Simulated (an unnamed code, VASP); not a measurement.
B3C: VASP beside the unnamed code

```
CELL_PARAMETERS angstrom
5.06976 0.00000 0.00000
0.00000 5.06976 0.00000
0.00000 0.00000 5.06976
ATOMIC_POSITIONS crystal
B 0.25000 0.50000 0.00000
B 0.75000 0.50000 0.00000
B 0.00000 0.25000 0.50000
B 0.00000 0.75000 0.50000
B 0.50000 0.00000 0.25000
B 0.50000 0.00000 0.75000
C 0.00000 0.00000 0.00000
C 0.50000 0.50000 0.50000
```

Alike in both runs: task relaxation of cell and atoms; functional PBE; k mesh 4 × 4 × 4; occupations gaussian, width 0.1 eV; no spin polarisation.

```csv
,VASP,unnamed code
version,VASP 6.6.1,unnamed code
potentials or method,"VASP PAW PBE potentials, release 64 (B, C)","scalar-relativistic, plane waves, PAW"
plane-wave cutoff (eV),600,420
valence electrons in the cell,26,26
```

|  | VASP | unnamed code | unnamed code less VASP |
| --- | --- | --- | --- |
| gap on the k mesh at the Fermi level, each at its own relaxed structure (eV) | none | none | - |
| relaxed volume (Å³/atom) | 6.52 | 6.50 | -0.011 |
| relaxed cell length with the largest relative difference (Å) | 3.735 | 3.733 | -0.0022 |
| energy change over the relaxation (meV/atom) | -1790 | -1788 | +2.2 |

A gap of «none» marks a metal or a gap that the smearing closes.

Caveats: the volume moved by over 15 % (VASP).

How long it took:

|  | VASP | unnamed code |
| --- | --- | --- |
| wall time | not given | 13 s |
| run on | 1 core | 1 thread |
| processor | Intel Xeon Platinum 8559C (Emerald Rapids) | Arm Neoverse V2 |
| launch command | `mpirun -np 1 vasp_std > vasp.out` | `dft run input.yaml --threads 1 --pin off --max-ram 2560MiB --backend cpu --events-out ev --progress --plain --runs-dir out` |

Each time is that of a single run on a shared host, so it is rough. The unnamed code's time covers its whole relaxation, of 9 steps. The unnamed code was a development build. These times show the scale of the cost.
